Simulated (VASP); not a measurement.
Computed with PBE GGA, VASP's PBE PAW potentials (set 64) (plane waves; VASP).

The input files of a VASP run:

### INCAR
```
SYSTEM = V(111) slab
PREC = Normal; ENCUT = 400; LREAL = .FALSE.
LASPH = .TRUE.
EDIFF = 1E-5; NELM = 100; NELMIN = 4
ALGO = Normal; LMAXMIX = 4
ISMEAR = 1; SIGMA = 0.1
GGA = PE
IBRION = 2; NSW = 50; ISIF = 2
EDIFFG = -0.03
LWAVE = .TRUE.; LCHARG = .FALSE.
DIPOL = 0.5 0.5 0.5
LDIPOL = .TRUE.; IDIPOL = 3
```

**POSCAR**
```
V(111) slab
1
    4.2347624959     0.0000000000    -0.0000000000
   -2.1173817421     3.6674120201     0.0000000000
    0.0000000000     0.0000000000    25.1969152690
V
12
Direct
  0.3333330000   0.6666670000   0.3113140000
  0.0000000000   0.0000000000   0.3456210000
  0.6666670000   0.3333330000   0.3799270000
  0.3333330000   0.6666670000   0.4142340000
  0.0000000000   0.0000000000   0.4485400000
  0.6666670000   0.3333330000   0.4828470000
  0.3333330000   0.6666670000   0.5171530000
  0.0000000000   0.0000000000   0.5514600000
  0.6666670000   0.3333330000   0.5857660000
  0.3333330000   0.6666670000   0.6200730000
  0.0000000000   0.0000000000   0.6543790000
  0.6666670000   0.3333330000   0.6886860000
```

File KPOINTS:
```
Automatic mesh
0
Gamma
8 8 1
0 0 0
```

POTCAR, in this order: V_sv (PBE.64 set). Program: vasp_std.

Q: What does the run give for the energy per atom (σ→0), band gap (on the k-mesh)?

A: 
| Item | Result |
|---|---|
| energy per atom (σ→0) | -8555 meV/atom |
| band gap (on the k-mesh) | none (metal, semimetal or under 0.01 eV) |

**OSZICAR**
```
...
DAV:   4    -0.102654398889E+03    0.83190E-04   -0.30269E-03  2454   0.334E-01    0.127E-01
DAV:   5    -0.102654322145E+03    0.76744E-04   -0.10372E-03  2432   0.211E-01    0.789E-02
DAV:   6    -0.102654383320E+03   -0.61175E-04   -0.60875E-04  2432   0.157E-01    0.102E-01
DAV:   7    -0.102654320600E+03    0.62720E-04   -0.52518E-04  2272   0.147E-01    0.416E-02
DAV:   8    -0.102654333148E+03   -0.12548E-04   -0.27743E-04  1942   0.937E-02    0.504E-02
DAV:   9    -0.102654319821E+03    0.13327E-04   -0.10862E-04  1931   0.590E-02    0.678E-03
DAV:  10    -0.102654321204E+03   -0.13833E-05   -0.64146E-06  1150   0.187E-02
  14 F= -.10265432E+03 E0= -.10265460E+03  d E =-.125519E-02
```

The cell is a thin slab with vacuum, built from V (bcc): (111) face. The run is not spin-polarised, so no magnetic state was tried.
